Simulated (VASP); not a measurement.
These are r2SCAN meta-GGA, VASP's PBE PAW potentials (set 64) (plane waves; VASP) values and carry that method's errors.

A VASP calculation is set up with these files.

### INCAR
```
! general
SYSTEM   =  LiH
PREC     =  Accurate
ENCUT    =  600
LREAL    =  F   ! projection in real space or not
LASPH    =  T

! electronic loop
EDIFF    =  1E-7
NELM     =  100
ALGO     =  Normal   ! blocked Davidson
LMIXTAU  =  T

! smearing
ISMEAR   =  0
SIGMA    =  0.05   ! width (eV)

! functional
METAGGA  =  R2SCAN

! ions
ISIF     =  2

! output
LWAVE    =  F
LCHARG   =  F
```

### KPOINTS
```
Automatic mesh
0
Gamma
10 10 10
0 0 0
```

POSCAR:
```
LiH
1
    0.0000000000     1.9970481040     1.9970481040
    1.9970481040     0.0000000000     1.9970481040
    1.9970481040     1.9970481040     0.0000000000
Li H
1 1
Direct
  0.0000000000   0.0000000000   0.0000000000
  0.5187777149   0.5187777149   0.4812222851
```

POTCAR, in this order: Li_sv H (PBE.64 set). Program: vasp_std.

The run wrote:

### OUTCAR
```
 ion  position               nearest neighbor table
   1  0.000  0.000  0.000-
   2  0.519  0.519  0.481-
  LATTYP: Found a face centered cubic cell.
 ALAT       =     3.9940962080
 Subroutine PRICEL returns:
 Original cell was already a primitive cell.
 Subroutine GETGRP returns: Found  8 space group operations
The static configuration has the point symmetry C_4v.
The dynamic configuration has the point symmetry C_4v.
 Subroutine INISYM returns: Found  8 space group operations
 Subroutine IBZKPT returns following result:
 Found    102 irreducible k-points:

 Following reciprocal coordinates:
            Coordinates               Weight
  0.000000  0.000000  0.000000      1.000000
  0.100000  0.000000  0.000000      8.000000
  0.200000  0.000000  0.000000      8.000000
  0.300000  0.000000  0.000000      8.000000
  0.400000  0.000000  0.000000      8.000000
  0.500000  0.000000  0.000000      4.000000
  0.100000  0.100000  0.000000      2.000000
  0.000000  0.100000  0.100000      4.000000
  0.200000  0.100000  0.000000      8.000000
  0.000000  0.200000  0.100000     16.000000
  0.300000  0.100000  0.000000      8.000000
  0.000000  0.300000  0.100000     16.000000
  0.400000  0.100000  0.000000      8.000000
  0.000000  0.400000  0.100000     16.000000
  0.500000  0.100000  0.000000      8.000000
  0.000000  0.500000  0.100000     16.000000
 -0.400000  0.100000  0.000000      8.000000
  0.000000 -0.400000  0.100000     16.000000
 -0.300000  0.100000  0.000000      8.000000
  0.000000 -0.300000  0.100000     16.000000
 -0.200000  0.100000  0.000000      8.000000
  0.000000 -0.200000  0.100000     16.000000
 -0.100000  0.100000  0.000000      4.000000
  0.000000 -0.100000  0.100000      8.000000
  0.200000  0.200000  0.000000      2.000000
  0.000000  0.200000  0.200000      4.000000
  0.300000  0.200000  0.000000      8.000000
  0.000000  0.300000  0.200000     16.000000
  0.400000  0.200000  0.000000      8.000000
  0.000000  0.400000  0.200000     16.000000
  0.500000  0.200000  0.000000      8.000000
  0.000000  0.500000  0.200000     16.000000
 -0.400000  0.200000  0.000000      8.000000
  0.000000 -0.400000  0.200000     16.000000
 -0.300000  0.200000  0.000000      8.000000
  0.000000 -0.300000  0.200000     16.000000
 -0.200000  0.200000  0.000000      4.000000
  0.000000 -0.200000  0.200000      8.000000
  0.300000  0.300000  0.000000      2.000000
  0.000000  0.300000  0.300000      4.000000
   k-points           NKPTS =    102   k-points in BZ     NKDIM =    102   number of bands    NBANDS=      6
   number of dos      NEDOS =    301   number of ions     NIONS =      2
   total plane-waves  NPLWV =  13824
   dimension x,y,z NGX =    24 NGY =   24 NGZ =   24
   dimension x,y,z NGXF=    48 NGYF=   48 NGZF=   48
   ions per type =               1   1
   PREC   = accura    normal or accurate (medium, high low for compatibility)
   ISTART =      0    job   : 0-new  1-cont  2-samecut
   ICHARG =      2    charge: 1-file 2-atom 10-const
   ISPIN  =      1    spin polarized calculation?
   LNONCOLLINEAR =      F non collinear calculations
   LSORBIT =      F    spin-orbit coupling
   INIWAV =      1    electr: 0-lowe 1-rand  2-diag
   ENCUT  =  600.0 eV  44.10 Ry    6.64 a.u.   5.64  5.64  5.64*2*pi/ulx,y,z
   NELM   =    100;   NELMIN=  2; NELMDL= -5     # of ELM steps
   EDIFF  = 0.1E-06   stopping-criterion for ELM
   LREAL  =      F    real-space projection
   NLSPLINE    = F    spline interpolate recip. space projectors
   LMAXMIX     =    2 max onsite mixed and CHGCAR
...
```

OSZICAR:
```
       N       E                     dE             d eps       ncg     rms          rms(c)
DAV:   1    -0.132363998556E+01   -0.13236E+01   -0.17149E+03  1236   0.698E+02
DAV:   2    -0.726046101832E+01   -0.59368E+01   -0.58620E+01  1668   0.767E+01
DAV:   3    -0.740887305129E+01   -0.14841E+00   -0.14841E+00  1464   0.119E+01
DAV:   4    -0.741129727789E+01   -0.24242E-02   -0.24242E-02  1662   0.133E+00
DAV:   5    -0.741132549831E+01   -0.28220E-04   -0.28220E-04  1542   0.101E-01    0.275E+00
DAV:   6    -0.687201719948E+01    0.53931E+00   -0.19032E-01  1860   0.389E+00    0.184E+00
DAV:   7    -0.714585682787E+01   -0.27384E+00   -0.91184E-01  1584   0.507E+00    0.105E+00
DAV:   8    -0.665516677998E+01    0.49069E+00   -0.23653E-01  1248   0.482E+00    0.248E-01
DAV:   9    -0.679459943796E+01   -0.13943E+00   -0.84302E-02  1248   0.384E+00    0.103E-01
DAV:  10    -0.681629495469E+01   -0.21696E-01   -0.26440E-02  1254   0.152E+00    0.122E-01
DAV:  11    -0.681629867941E+01   -0.37247E-05   -0.11970E-03  1602   0.342E-01    0.407E-02
DAV:  12    -0.681612867717E+01    0.17000E-03   -0.13789E-04  1272   0.186E-01    0.245E-02
DAV:  13    -0.681628540045E+01   -0.15672E-03   -0.18647E-04  1224   0.163E-01    0.246E-03
DAV:  14    -0.681630223360E+01   -0.16833E-04   -0.15604E-05  1308   0.556E-02    0.203E-03
DAV:  15    -0.681630225111E+01   -0.17511E-07   -0.22128E-06  1464   0.161E-02    0.742E-04
DAV:  16    -0.681630084420E+01    0.14069E-05   -0.10572E-06  1290   0.204E-02    0.114E-03
DAV:  17    -0.681630295272E+01   -0.21085E-05   -0.89491E-07  1248   0.131E-02    0.436E-04
DAV:  18    -0.681630259744E+01    0.35528E-06   -0.22118E-07  1248   0.695E-03    0.527E-04
DAV:  19    -0.681630295646E+01   -0.35902E-06   -0.18540E-07  1248   0.583E-03    0.926E-05
DAV:  20    -0.681630290336E+01    0.53102E-07   -0.10472E-08   702   0.873E-04
   1 F= -.68163029E+01 E0= -.68163029E+01  d E =-.146800E-28
```

File OUTCAR:
```
------------------------ aborting loop because EDIFF is reached ----------------------------------------
  FORCE on cell =-STRESS in cart. coord.  units (eV):
  Direction    XX          YY          ZZ          XY          YZ          ZX
  --------------------------------------------------------------------------------------
  Total       -0.0154090     -0.0154090      0.0392284      0.0000000      0.0000000      0.0000000
  in kB       -1.5498475     -1.5498475      3.9456253      0.0000000      0.0000000      0.0000000
  external PRESSURE =       0.2819767 kB  Pullay stress =       0.0000000 kB
  volume of cell :       15.93
      direct lattice vectors                 reciprocal lattice vectors
     0.000000000  1.997048104  1.997048104    -0.250369532  0.250369532  0.250369532
     1.997048104  0.000000000  1.997048104     0.250369532 -0.250369532  0.250369532
     1.997048104  1.997048104  0.000000000     0.250369532  0.250369532 -0.250369532
 POSITION                                       TOTAL-FORCE (eV/Angst)
 -----------------------------------------------------------------------------------
      0.00000      0.00000      0.00000         0.000000      0.000000      0.098094
      1.99705      1.99705      2.07205         0.000000      0.000000     -0.098094
 -----------------------------------------------------------------------------------
    total drift:                               -0.000000     -0.000000     -0.000433
  FREE ENERGIE OF THE ION-ELECTRON SYSTEM (eV)
  ---------------------------------------------------
  free  energy   TOTEN  =        -6.8163029034 eV

  energy  without entropy=       -6.8163029034  energy(sigma->0) =       -6.81630290
```
(Selected blocks of OUTCAR.)

The compound is LiH in the rock salt structure. This cell was strained or had an atom moved on purpose.
